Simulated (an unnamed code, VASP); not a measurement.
## ReOs (Re-Os-Os-Re stack, (111) layers) in two plane-wave programs

One calculation is typed for both programs; each brings its own data sets. How far apart do they land? The cell is taken from a series of runs on this material, whose earlier steps may have relaxed, scaled, displaced or heated it; both programs get it as it stands.

Program: the unnamed code. Level of theory: plane waves, with VASP 6.6.1 beside it; PBEsol. Results are calculated unless marked as measured.

## Step 1: Set-up

The cell holds 4 atoms: 2 Re and 2 Os. Cell: a = 2.697 Å, b = 2.697 Å, c = 37.074 Å, α = 90.0°, β = 90.0°, γ = 120.0°. It derives from ReOs. Vacuum lies along c.

## Step 2: unnamed code: zone-centre phonons, PBEsol

The unnamed code runs on its PAW soft_1 files.

Second derivatives magnify differences that forces hide, and they need a tight electronic threshold.

input.yaml

```yaml
crystal:
  lattice:
    - [2.6965097024, 0.0, 0.0]
    - [-1.3482548512, 2.3352459038, 0.0]
    - [0.0, 0.0, 37.0736010072]
  atoms:
    - { symbol: Re, position: [0.0, 0.0, 0.1498066046] }
    - { symbol: Os, position: [0.3333333333, 0.6666666667, 0.2060127386] }
    - { symbol: Os, position: [0.6666666667, 0.3333333333, 0.2697112137] }
    - { symbol: Re, position: [0.0, 0.0, 0.3259173477] }
  periodic: [true, true, false]
kpoints:
  mp_grid: { grid: [8, 8, 1] }
hamiltonian:
  xc: pbesol
  pseudopotentials: { kind: paw, paw: { folder: soft_1 }, xc_functional: pbe }
scf:
  occupations: { method: methfessel_paxton, width: 0.2 }
output:
  eigenvalues: true
phonons:
  method: dfpt
  qmesh: [2, 2, 1]
  temperatures: { t_max: 1000, t_step: 50 }
  qpath:
    path:
      - [0.0, 0.0, 0.0]
      - [0.5, 0.0, 0.0]
      - [0.33333333, 0.33333333, 0.0]
      - [0.0, 0.0, 0.0]
    npoints: 10
```

Run with:

```sh
> dft run input.yaml --threads 4 --pin off --max-ram 12288MiB --backend cpu --events-out ev --progress --plain --runs-dir out
```

Numbers of over 12 decimals in the logs are rounded to 6 here.

Output:

```text
Warning: crystal.symmetry: narrowed to the stabiliser of the run's FFT grids — unitary ops 12 → 6. A phonons.method: dfpt run fills in the rows of the dynamical matrix that it does not solve by its symmetry operations, which is exact only for operations that map its FFT grids onto themselves: filled in by any other, the frequencies could depend on the order in which like atoms are typed, or, by more than the grids' own error, on where the crystal sits among the grids' points. Excluded: 6 operations. The run can therefore solve more perturbations, solve them on more k-points, or both, and cost more. [rest of the remark cut]
Engine: dft, aarch64-unknown-linux-gnu
Pseudopotentials: kind: paw
Pseudopotential: Re, paw, valence charge 15, recommended cutoff 420 eV (normal), soft_1/Re.paw
Pseudopotential: Os, paw, valence charge 16, recommended cutoff 420 eV (normal), soft_1/Os.paw
Functional definition: PBEsol
  exchange = pbesol_x
  correlation = pbesol_c
Crystal: 4 atoms, lattice volume = 233.453 Å³
Basis set: ecut = 420 eV, 4617 PW (Γ), exchange–correlation on 40×40×500 points (8 copies of the dense FFT grid, shifted against one another)
Bands: 38, of which v1, the nominal top of the filled ones, is band 31 counted from 1 (30 counted from 0)
Symmetry: 12 space group operations
k-points: 10 of 64 (irreducible under 6 space group operations, time reversal used)
Non-local potential: Re, projectors of the file, l = 0: 3, l = 1: 2, l = 2: 2, l = 3: 1
Non-local potential: Os, projectors of the file, l = 0: 3, l = 1: 2, l = 2: 2, l = 3: 1
PAW form: soft (Blöchl's): semilocal exchange-correlation on the pseudo side does not see the compensation charge
PAW frozen core: Re, regenerated for the run's functional, and the local potential with it (the file was generated under x = pbe(κ = 0.804, μ = 0.219515), c = pbe(β = 0.066725))
PAW frozen core: Os, regenerated for the run's functional, and the local potential with it (the file was generated under x = pbe(κ = 0.804, μ = 0.219515), c = pbe(β = 0.066725))
PAW one-centre angular grid: Re, 590 points (default); XC on 64 Gauss nodes
PAW one-centre angular grid: Os, 590 points (default); XC on 64 Gauss nodes
Initial density: superposition of atomic densities (neutral atoms: chi_scale 0, normalization atom)
Initial wavefunctions: pseudopotential atomic-orbital guess
Functional: x = pbesol(κ = 0.804, μ = 0.123457), c = pbesol(β = 0.046)
SCF iter   1: F=—  HF=-43980.347747 eV  |F-HF|=—  |Δ(HF+E_count)|=         —  Δρ=3.48e-2  dr2=5.94e0  ethr=3.10e-3  ⟨swp⟩=15.0  Hψ=2969  notcnv=0
preconditioner: auto → LDOS  [insulator: Δε(μ)=0.315 eV  Ē_g=6.188 eV  σ=0.200 eV  W_gap=0.63  n_scr=24 (ndim 8)  ℏωp=13.3 eV  f_vac=0.704  D(μ)=1.18/eV (n_scr^D=10)  ε∞_Penn≈5.6  β→1.0]
SCF iter   2: F=—  HF=-43981.415668 eV  |F-HF|=—  |Δ(HF+E_count)|=    1.07e0  S|Δr|=    0.00e0  Δρ=3.69e-2  dr2=1.11e1  ethr=3.10e-3  ⟨swp⟩=5.4  Hψ=1360  notcnv=0  defer=11
SCF iter   3: F=—  HF=-43978.857405 eV  |F-HF|=—  |Δ(HF+E_count)|=    2.56e0  S|Δr|=    0.00e0  Δρ=7.44e-3  dr2=2.60e-1  ethr=3.10e-3  ⟨swp⟩=4.4  Hψ=1125  notcnv=0  defer=11
SCF iter   4: F=—  HF=-43978.808196 eV  |F-HF|=—  |Δ(HF+E_count)|=   4.92e-2  S|Δr|=    0.00e0  Δρ=1.86e-3  dr2=2.23e-2  ethr=4.20e-4  ⟨swp⟩=3.7  Hψ=955  notcnv=0  defer=11
SCF iter   5: F=—  HF=-43978.805972 eV  |F-HF|=—  |Δ(HF+E_count)|=   2.22e-3  S|Δr|=    0.00e0  Δρ=5.69e-4  dr2=7.64e-4  ethr=3.59e-5  ⟨swp⟩=3.9  Hψ=859  notcnv=0  defer=11
SCF iter   6: F=—  HF=-43978.806210 eV  |F-HF|=—  |Δ(HF+E_count)|=   2.38e-4  S|Δr|=    0.00e0  Δρ=1.67e-4  dr2=1.83e-4  ethr=1.23e-6  ⟨swp⟩=4.1  Hψ=974  notcnv=0  defer=11
SCF iter   7: F=—  HF=-43978.806231 eV  |F-HF|=—  |Δ(HF+E_count)|=   2.15e-5  S|Δr|=    0.00e0  Δρ=4.53e-5  dr2=1.32e-5  ethr=2.95e-7  ⟨swp⟩=3.6  Hψ=692  notcnv=0  defer=11
SCF iter   8: F=—  HF=-43978.806238 eV  |F-HF|=—  |Δ(HF+E_count)|=   6.78e-6  S|Δr|=    0.00e0  Δρ=1.93e-5  dr2=1.18e-6  ethr=2.12e-8  ⟨swp⟩=4.0  Hψ=850  notcnv=0  defer=11
SCF iter   9: F=—  HF=-43978.806177 eV  |F-HF|=—  |Δ(HF+E_count)|=   6.11e-5  S|Δr|=    0.00e0  Δρ=4.03e-6  dr2=3.41e-8  ethr=1.91e-9  ⟨swp⟩=4.2  Hψ=908  notcnv=0  defer=11
SCF iter  10: F=—  HF=-43978.806177 eV  |F-HF|=—  |Δ(HF+E_count)|=   7.15e-8  S|Δr|=    0.00e0  Δρ=1.03e-6  dr2=2.64e-9  ethr=5.50e-11  ⟨swp⟩=3.6  Hψ=908  notcnv=0  defer=11
SCF iter  11: F=—  HF=-43978.806177 eV  |F-HF|=—  |Δ(HF+E_count)|=   1.15e-8  S|Δr|=    0.00e0  Δρ=2.53e-7  dr2=1.39e-10  ethr=4.25e-12  ⟨swp⟩=4.6  Hψ=963  notcnv=0  defer=11
SCF iter  12: F=-43978.806177 eV  HF=-43978.806177 eV  |F-HF|=1.38e-10  |Δ(HF+E_count)|=   2.43e-9  S|Δr|=    0.00e0  Δρ=5.58e-8  dr2=5.92e-12  ethr=1.00e-12  ⟨swp⟩=20.6  Hψ=3998  notcnv=0
SCF 1 converged in 12 iterations: F = -43978.806177 eV  dr2 = 5.92e-12
  greatest PAW one-centre occupation: 1.000 electrons in one spin orbital (limit 2), on the Os atom at site 2 (counted from 0), in its partial waves of l = 0
phonons: the bands overlap, so this run is a metal and interpolates without the dipole-dipole term. If the crystal is really an insulator or semiconductor, its LO-TO splitting is missing
NSCF: frozen V_eff on 10 k-points
WARN: eigensolver did not converge (k=5): 1 band(s) unlocked after 2 eigensolves, warm-restarted (20 sweeps on the last) at ethr=2.28e-12 eV (storage-precision floor; scheduled 1.00e-12 eV) (lowest unlocked band 37, counted from 0; max residual 5.62e-5 eV among the unlocked bands, 5.62e-5 eV over every band; other slots of this pass that fall short are told together in one closing line; warning suppressed until the next SCF loop or pass starts)
WARN: eigensolver did not converge in 2 slots of this pass, the one above among them; of largest residual over every band (k=5): 1 band(s) unlocked (lowest unlocked band 37, counted from 0; max residual 5.62e-5 eV among the unlocked bands, 5.62e-5 eV over every band); of lowest unlocked band (k=5): band 37
NSCF: frozen V_eff on 21 k-points
DFPT response loops at q = (0, 0, 0) (fractional): preconditioner auto → none (partly filled bands, converged f_vac=0.711); β = 0.50; Broyden in place of MSR1
NSCF: frozen V_eff on 42 k-points
DFPT response loops at q = (0, -0.5, 0) (fractional): mixed as the last ones told, above
SCF converged after 12 iterations
Stability not checked: this state was not tested for a lower state beside it, because cold or Methfessel-Paxton smearing, or corrected tetrahedra, fill the levels in a way that the test cannot read (fill_not_monotonic; see scf.lower_state_search)
Free energy (F): -43978.806177 eV
Harris-Foulkes:  -43978.806177 eV  (|F-HF|=1.38e-10)
Internal energy: -43978.806104 eV  (E = F + TS)
E sigma→0 (E₀):  -43978.806159 eV
Entropy (-TS):   -0.000073 eV (-0.018 meV/atom)
Fermi energy:    -5.318566 eV
--- Per-component energies (eV) ---
  E_band       = -2155.449394
  E_kinetic    = 2029.988709
  E_local      = -358514.101361  (includes V_loc(G=0)·N_el)
  E_nonlocal   = 565.596956
  E_hartree    = 177822.649785
  E_xc         = -1172.072491
  E_vxc        = -1069.842277  (∫ρ·V_xc dr)
  E_paw        = -34982.400808  (= ΣΔE_a)
  E_vpaw       = -812.391352  (= ΣTr[D̂ρ^β])
  E_aug_tail   = 0.001022  (compensation charges beyond the density's cutoff)
  E_ewald      = 170270.569436
  E_core_change = 0.962649  (= ΣΔE_core)
  E_smearing   = -0.000073  (= −TS)
  E_closure    = -0.000000  (closes the sum)
  Σ components = -43978.806177   (vs F -43978.806177, Δ=0.00e0)
--- Band table (eV; the first three rows and the last of 10) ---
  k-point 0: bands = [... 27 lower, -7.2160, -7.2160, -6.9866, -6.9866, -5.9026, -4.9710, -4.9142, -4.9142, ... 3 higher]
  k-point 1: bands = [... 27 lower, -7.4172, -6.9582, -6.9307, -6.5241, -6.3541, -5.9901, -5.2956, -5.0919, ... 3 higher]
  k-point 2: bands = [... 27 lower, -7.0991, -7.0781, -6.6051, -6.1756, -5.8291, -5.4085, -4.9633, -4.0694, ... 3 higher]
  k-point 9: bands = [... 27 lower, -6.7056, -6.6239, -6.4652, -4.7541, -4.7199, -3.4959, -3.0990, -3.0239, ... 3 higher]
--- Phonons (Γ-DFPT): 8 representative perturbations + reference (Σ response iterations 38) ---
  ASR residual: 3.598e-4 → 0.000e0 eV/Å²; symmetrization residual: 5.031e-5 eV/Å²
  The last average, over the group as it would stand without the narrowing to the FFT grids, took up to 2.751e-5 eV/Å² of the zone centre's force constants
  ASR residual per site (eV/Å²): 3.05e-4 3.34e-4 3.27e-4 3.60e-4
  Γ frequencies (cm⁻¹): 0.00 0.00 0.00 44.57 44.57 103.78 120.52 120.52 126.06 126.06 197.65 216.50
--- Phonons (arbitrary-q DFPT): 2 irreducible q on the 2×2×1 mesh ---
  q = [0.0000, 0.0000, 0.0000] (star 1, of the zone-centre solve; hermiticity 5.74e-6, symmetrization 1.01e-12, taken by the last average 1.57e-6): -0.00 0.00 0.00 44.57 44.57 103.78 120.52 120.52 126.06 126.06 197.65 216.50
  q = [0.0000, -0.5000, 0.0000] (star 3, 12 solved perturbations on 21 of 64 k-point pairs; hermiticity 3.81e-6, symmetrization 4.37e-10, taken by the last average 8.87e-7): 110.92 115.96 118.40 120.64 131.77 137.98 160.52 166.17 173.75 183.05 214.75 216.59
  sum rule: each row above includes the acoustic sum rule's correction from the zone centre's row sums; it moved no ω² by more than (0.72 cm⁻¹)²
  mesh force constants: q→R imaginary residual 1.40e-17; ASR residual 3.598e-4 → 0.000e0 eV/Å²; symmetrization residual 7.105e-15 eV/Å²
  interpolated dispersion: 31 rows × 12 modes
  density of states and harmonic sums: on the 26×26×1 q-mesh, interpolated from the force constants of a 2×2×1 supercell (no non-analytic term)
  largest difference from the sums on the solved wave vectors: F 1.32e-1 eV, S 1.96e-4 and C_V 6.42e-5 eV/K
  zero-point energy: 0.106673 eV/cell   skipped modes (ω ≤ 0): 3   left out of the sums: 3.70e-4 of the cell's modes: C_V's classical limit lies that fraction below 3 k_B per atom; for a crystal, a wire or a layer, F and S can be off by more, and a phonons.interpolated_qmesh denser along its periods is the remedy for the sampling
```

Run time: 2.2 min. Hardware: 4 threads of Arm Neoverse V2, shared host; peak memory 1.1 GiB.

The column dr2 measures how far the density is from self-consistency, as an energy; F and HF (Harris–Foulkes) agree once it is small.

[end of part 1 of 3]

[Lines on the potential files, build, host, timing and source positions are cut from VASP's logs without a mark.]

[Logs are printed without paths, hosts, clocks, repeated set-up lines and the standing remarks that a program may print on its own settings, such as how far it seeks lower states.]

[Hosts, paths, dates, database ids (printed as entryN), source tags and the programs' standing remarks are cut or masked in the printed files.]

[VASP runs that did not converge can be left out without a line of their own.]
